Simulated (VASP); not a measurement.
# CaMg (F-43m) in VASP: a series of runs, part 2 of 2

VASP 6.6.1.

### 3 Single point, r2SCAN

This run uses another cell than the first one, of 53.07 Å³/atom.

The input, POSCAR:

```
CaMg
1.0
    0.0000000000      3.7578247460      3.7578247460
    3.7578247460      0.0000000000      3.7578247460
    3.7578247460      3.7578247460      0.0000000000
Ca Mg
1 1
Direct
    0.0000000000      0.0000000000      0.0000000000
    0.2500000000      0.2500000000      0.2500000000
```

The input, INCAR.step1:

```
  PREC = Accurate
  ENCUT = 520
  ISMEAR = 0
  SIGMA = 0.05
  LREAL = False
  LASPH = True
  NELM = 100
  NBANDS = 13
  GGA = PE
  ALGO = Normal
  EDIFF = 1E-4
  LWAVE = True
  LCHARG = False
```

The input, INCAR.step2:

```
  PREC = Accurate
  ENCUT = 520
  EDIFF = 1E-6
  ISMEAR = 0
  SIGMA = 0.05
  LREAL = False
  LASPH = True
  NELM = 100
  ALGO = Normal
  ISIF = 2
  LWAVE = False
  LCHARG = False
  METAGGA = R2SCAN
  LMIXTAU = True
  NBANDS = 13
  ISTART = 1
```

The input, KPOINTS:

```
Automatic mesh
0
Gamma
  6 6 6
```

Potentials or basis: VASP PAW PBE potentials, release 64 (Ca_sv, Mg).

On the command line:

```console
$ cat potpaw_PBE.64/Ca_sv/POTCAR potpaw_PBE.64/Mg/POTCAR > POTCAR
$ cp INCAR.step1 INCAR
$ mpirun -np 1 vasp_std > vasp.out
$ cp INCAR.step2 INCAR
$ mpirun -np 1 vasp_std > vasp.out
```

OUTCAR:

```text
PREC = Accurate
   ENCUT = 520
   EDIFF = 1E-6
   ISMEAR = 0
   LREAL = False
   LASPH = True
   NELM = 100
   ISIF = 2
   METAGGA = R2SCAN
   ISTART = 1

 ion  position               nearest neighbor table
   1  0.000  0.000  0.000-   2 3.25   2 3.25   2 3.25   2 3.25
   2  0.250  0.250  0.250-   1 3.25   1 3.25   1 3.25   1 3.25

  LATTYP: Found a face centered cubic cell.
 ALAT       =     7.5156494920

  Lattice vectors:

 A1 = (   0.0000000000,   3.7578247460,   3.7578247460)
 A2 = (   3.7578247460,   0.0000000000,   3.7578247460)
 A3 = (   3.7578247460,   3.7578247460,   0.0000000000)

Analysis of symmetry for initial positions (statically):
=====================================================================
 Subroutine PRICEL returns:
 Original cell was already a primitive cell.

 Routine SETGRP: Setting up the symmetry group for a
 face centered cubic supercell.

 Subroutine GETGRP returns: Found 24 space group operations
 (whereof 24 operations were pure point group operations)
 out of a pool of 48 trial point group operations.

The static configuration has the point symmetry T_d .

Analysis of symmetry for dynamics (positions and initial velocities):
=====================================================================
 Subroutine PRICEL returns:
 Original cell was already a primitive cell.

 Routine SETGRP: Setting up the symmetry group for a
 face centered cubic supercell.

 Subroutine GETGRP returns: Found 24 space group operations
 (whereof 24 operations were pure point group operations)
 out of a pool of 48 trial point group operations.

The dynamic configuration has the point symmetry T_d .

 Subroutine INISYM returns: Found 24 space group operations
 (whereof 24 operations are pure point group operations),
 and found     1 'primitive' translations

----------------------------------------------------------------------------------------

                                     Primitive cell

  volume of cell :     106.1303

  direct lattice vectors                    reciprocal lattice vectors
     0.000000000  3.757824746  3.757824746    -0.133055699  0.133055699  0.133055699
     3.757824746  0.000000000  3.757824746     0.133055699 -0.133055699  0.133055699
     3.757824746  3.757824746  0.000000000     0.133055699  0.133055699 -0.133055699

  length of vectors
     5.314366721  5.314366721  5.314366721     0.230459232  0.230459232  0.230459232

  position of ions in fractional coordinates (direct lattice)
     0.000000000  0.000000000  0.000000000
     0.250000000  0.250000000  0.250000000

  ion indices of the primitive-cell ions
   primitive index   ion index
                 1           1
                 2           2

----------------------------------------------------------------------------------------

 KPOINTS: Automatic mesh

Automatic generation of k-mesh.
 Grid dimensions read from file:
 generate k-points for:    6    6    6

 Generating k-lattice:

  Cartesian coordinates                     Fractional coordinates (reciprocal lattice)
    -0.022175950  0.022175950  0.022175950     0.166666667  0.000000000  0.000000000
     0.022175950 -0.022175950  0.022175950     0.000000000  0.166666667  0.000000000
     0.022175950  0.022175950 -0.022175950     0.000000000  0.000000000  0.166666667

  Length of vectors
     0.038409872  0.038409872  0.038409872

  Shift w.r.t. Gamma in fractional coordinates (k-lattice)
     0.000000000  0.000000000  0.000000000

 Subroutine IBZKPT returns following result:
 ===========================================

 Found     16 irreducible k-points:

 Following reciprocal coordinates:
            Coordinates               Weight
  0.000000  0.000000  0.000000      1.000000
  0.166667  0.000000  0.000000      8.000000
  0.333333  0.000000  0.000000      8.000000
  0.500000  0.000000  0.000000      4.000000
  0.166667  0.166667  0.000000      6.000000
  0.333333  0.166667  0.000000     24.000000
[... 8 lines left out ...]
 -0.333333  0.333333  0.166667     24.000000
 -0.333333  0.500000  0.166667     12.000000
   k-points           NKPTS =     16   k-points in BZ     NKDIM =     16   number of bands    NBANDS=     13
   number of dos      NEDOS =    301   number of ions     NIONS =      2
   total plane-waves  NPLWV =  64000
   dimension x,y,z NGX =    40 NGY =   40 NGZ =   40
   dimension x,y,z NGXF=    80 NGYF=   80 NGZF=   80
   ions per type =               1   1
   NGX,Y,Z   is equivalent  to a cutoff of  12.51, 12.51, 12.51 a.u.
   NGXF,Y,Z  is equivalent  to a cutoff of  25.03, 25.03, 25.03 a.u.
 SYSTEM =  unknown system
   PREC   = accura    normal or accurate (medium, high low for compatibility)
   ISTART =      1    job   : 0-new  1-cont  2-samecut
   ICHARG =      0    charge: 1-file 2-atom 10-const
   ISPIN  =      1    spin polarized calculation?
   LNONCOLLINEAR =      F non collinear calculations
   LSORBIT =      F    spin-orbit coupling
   LASPH  =      T    aspherical Exc in radial PAW
   ENCUT  =  520.0 eV  38.22 Ry    6.18 a.u.   9.88  9.88  9.88*2*pi/ulx,y,z
   NELM   =    100;   NELMIN=  2; NELMDL=  0     # of ELM steps
   EDIFF  = 0.1E-05   stopping-criterion for ELM
   LREAL  =      F    real-space projection
   EDIFFG = 0.1E-04   stopping-criterion for IOM
   NSW    =      0    number of steps for IOM
   IBRION =     -1    ionic relax: 0-MD 1-quasi-New 2-CG
   NFREE  =      0    steps in history (QN), initial steepest desc. (CG)
   ISIF   =      2    stress and relaxation
   ISYM   =      2    0-nonsym 1-usesym 2-fastsym
   POTIM  = 0.5000    time-step for ionic-motion
   TEBEG  =    0.0;   TEEND  =   0.0 temperature during run
   PSTRESS=    0.0 pullay stress
   NELECT =      12.0000    total number of electrons
   NUPDOWN=      -1.0000    fix difference up-down
   EMIN   =  10.00;   EMAX   =-10.00  energy-range for DOS
   EFERMI =   0.00;   METHOD = LEGACY
   ISMEAR =     0;   SIGMA  =   0.05  broadening in eV -4-tet -1-fermi 0-gaus
   EFERMI_NEDOS =   21; number of points for ismear=-14 and -15
   IALGO  =     38    algorithm
   IMIX   =      4    mixing-type and parameters
     AMIX     =   0.40;   BMIX     =  1.00
     AMIX_MAG =   1.60;   BMIX_MAG =  1.00
  volume/ion in A,a.u.               =      53.07       358.10
  Fermi-wavevector in a.u.,A,eV,Ry     =   0.791630  1.495963  8.526465  0.626678
  Thomas-Fermi vector in A             =   1.897208
   LORBIT       =      0    0 simple, 1 ext, 2 COOP (PROOUT), +10 PAW based schemes
   METAGGA = R2SCAN    functional components
   LHFCALC =     F    Hartree Fock is set to
   AEXX    =    0.0000 exact exchange contribution
   IVDW    =     0    specifies the selected vdW correction
   LEPSILON=     F    determine dielectric tensor
   LRPA    =     F    only Hartree local field effects (RPA)
 non-spin polarized calculation
 Gauss-broadening in eV      SIGMA  =   0.05
  energy-cutoff  :      520.00
  volume of cell :      106.13
 maximum number of plane-waves:      2884
   NGX = 19   NGY = 19   NGZ = 19

 number of electron      11.9999999 magnetization

 Free energy of the ion-electron system (eV)
  ---------------------------------------------------
  ext. energy  EPLUGINS =         0.00000000
  ---------------------------------------------------
  free energy    TOTEN  =        -9.48745298 eV

  energy without entropy =       -9.48436269  energy(sigma->0) =       -9.48590784

 E-fermi :   0.2931     XC(G=0):  -6.7752

 val. band max:        0.2822650977   @ k =  -0.3333   0.3333   0.1667
 cond. band min:       0.3771138548   @ k =  -0.1667   0.1667   0.0000
 fundamental gap:      0.0948487571
 Fermi energy:         0.2931042067

 k-point     1 :       0.0000    0.0000    0.0000
  band No.  band energies     occupation
      1     -44.2311      2.00000
      2     -24.3241      2.00000
      3     -24.3241      2.00000
      4     -24.3240      2.00000
      5      -3.9833      2.00000
      6       1.2437      0.00000
      7       1.2437      0.00000
      8       1.2437      0.00000
      9       2.5746      0.00000
     10       2.5746      0.00000
     11       5.1224      0.00000
     12       5.1224      0.00000
     13       5.1629      0.00000
[... 226 lines left out ...]
  band No.  band energies     occupation
      1     -44.2309      2.00000
      2     -24.3277      2.00000
      3     -24.3264      2.00000
      4     -24.3258      2.00000
      5      -1.9689      2.00000
      6      -0.5029      2.00000
      7       0.4106      0.00089
      8       0.6300      0.00000
      9       1.9309      0.00000
     10       2.6209      0.00000
     11       2.8694      0.00000
     12       3.1276      0.00000
     13       3.5672      0.00000

------------------------ aborting loop because EDIFF is reached ----------------------------------------

  FORCE on cell =-STRESS in cart. coord.  units (eV):
  Direction    XX          YY          ZZ          XY          YZ          ZX
  --------------------------------------------------------------------------------------
  -------------------------------------------------------------------------------------
  Total       -0.0345561     -0.0345561     -0.0345561      0.0000000     -0.0000000      0.0000000
  in kB       -0.5216692     -0.5216692     -0.5216692      0.0000000     -0.0000000      0.0000000
  external PRESSURE =      -0.5216692 kB  Pullay stress =       0.0000000 kB

 VOLUME and BASIS-vectors are now :
 -----------------------------------------------------------------------------
  energy-cutoff  :      520.00
  volume of cell :      106.13
      direct lattice vectors                 reciprocal lattice vectors
     0.000000000  3.757824746  3.757824746    -0.133055699  0.133055699  0.133055699
     3.757824746  0.000000000  3.757824746     0.133055699 -0.133055699  0.133055699
     3.757824746  3.757824746  0.000000000     0.133055699  0.133055699 -0.133055699

 POSITION                                       TOTAL-FORCE (eV/Angst)
 -----------------------------------------------------------------------------------
      0.00000      0.00000      0.00000         0.000000      0.000000      0.000000
      1.87891      1.87891      1.87891        -0.000000     -0.000000     -0.000000
 -----------------------------------------------------------------------------------
    total drift:                                0.000000      0.000000      0.000000

  FREE ENERGIE OF THE ION-ELECTRON SYSTEM (eV)
  ---------------------------------------------------
  free  energy   TOTEN  =        -9.4874529848 eV

  energy  without entropy=       -9.4843626869  energy(sigma->0) =       -9.48590784
```

OUTCAR.step1:

```text
PREC = Accurate
   ENCUT = 520
   ISMEAR = 0
   LREAL = False
   LASPH = True
[... 466 lines left out ...]
      0.00000      0.00000      0.00000        -0.000000     -0.000000     -0.000000
      1.87891      1.87891      1.87891         0.000000      0.000000      0.000000
 -----------------------------------------------------------------------------------
    total drift:                                0.000000      0.000000      0.000000

  FREE ENERGIE OF THE ION-ELECTRON SYSTEM (eV)
  ---------------------------------------------------
  free  energy   TOTEN  =        -1.9238262114 eV

  energy  without entropy=       -1.9204045295  energy(sigma->0) =       -1.92211537
```

It took 84 s on 1 thread of Intel Xeon 8481C, shared host; peak memory 0.26 GiB.

Results:

| Item | Value |
| --- | --- |
| Free energy | -9.4875 eV |
| Pressure | -0.1 GPa |
| Band gap on the k mesh | zero (bands 6 and 7 overlap by 1.34 eV) |

Caveat: the PAW data sets were made with another functional, which shifts forces and pressure a little.

### 4 Single point, r2SCAN

This run uses another cell than the first one, of 52.54 Å³/atom.

The input, POSCAR:

```
CaMg
1.0
    0.0000000000      3.7453815265      3.7453815265
    3.7453815265      0.0000000000      3.7453815265
    3.7453815265      3.7453815265      0.0000000000
Ca Mg
1 1
Direct
    0.0000000000      0.0000000000      0.0000000000
    0.2500000000      0.2500000000      0.2500000000
```

The input, INCAR.step1:

```
PREC = Accurate
ENCUT = 520
ISMEAR = 0
SIGMA = 0.05
LREAL = F
LASPH = T
NELM = 80
NBANDS = 13
GGA = PE
ALGO = Normal
EDIFF = 1E-4
LWAVE = T
LCHARG = F
```

The input, INCAR.step2:

```
PREC = Accurate
ENCUT = 520
EDIFF = 1E-7
ISMEAR = 0
SIGMA = 0.05
LREAL = F
LASPH = T
NELM = 80
ALGO = Normal
ISIF = 2
LWAVE = F
LCHARG = F
METAGGA = R2SCAN
LMIXTAU = T
NBANDS = 13
ISTART = 1
```

KPOINTS is that of step 3.

On the command line:

```console
$ cat potpaw_PBE.64/Ca_sv/POTCAR potpaw_PBE.64/Mg/POTCAR > POTCAR
$ cp INCAR.step1 INCAR
$ mpirun -np 1 vasp_std > vasp.out
$ cp INCAR.step2 INCAR
$ mpirun -np 1 vasp_std > vasp.out
```

Wall time 68 s (1 thread of Intel Xeon 8481C, shared host); peak memory 0.27 GiB.

The run converged. Its results:

```yaml
Free_energy: -9.4874 eV
Pressure: 0.0 GPa
Band_gap_on_the_k_mesh: zero (bands 6 and 7 overlap by 1.35 eV)
```

Levels at points of the mesh, in eV from the Fermi level:
```
           k point  band 4  band 5  band 6  band 7  band 8  band 9
(0.00, 0.00, 0.00)  -24.60   -4.30    0.95    0.95    0.95    2.29
(0.50, 0.00, 0.00)  -24.60   -2.89   -1.32    1.05    1.05    2.26
(0.50, 0.50, 0.00)  -24.60   -2.29   -1.11    0.86    1.09    1.09
```

Caveat: the PAW data sets were made with another functional, which shifts forces and pressure a little.

### 5 The runs side by side

| cell | gap on the mesh (eV) | pressure (GPa) |
| --- | --- | --- |
| a = 5.279 Å, angles 60.0°, 2 atoms | none | 0.1 |
| a = 5.314 Å, angles 60.0°, 2 atoms | none | -0.1 |
| a = 5.297 Å, angles 60.0°, 2 atoms | none | 0.0 |

Alike in all rows: task single point; level r2SCAN; potentials or basis VASP PAW PBE potentials, release 64 (Ca_sv, Mg); no spin polarisation; k mesh 6 × 6 × 6; cutoff (eV) 520; smearing gaussian 0.05 eV.

Caveats: the PAW data sets were made with another functional, which shifts forces and pressure a little.

Total energies depend on the potentials used, so only differences within one code and one set of settings carry meaning.

The gap in the log of VASP goes by the Fermi energy; the results here count the filled bands.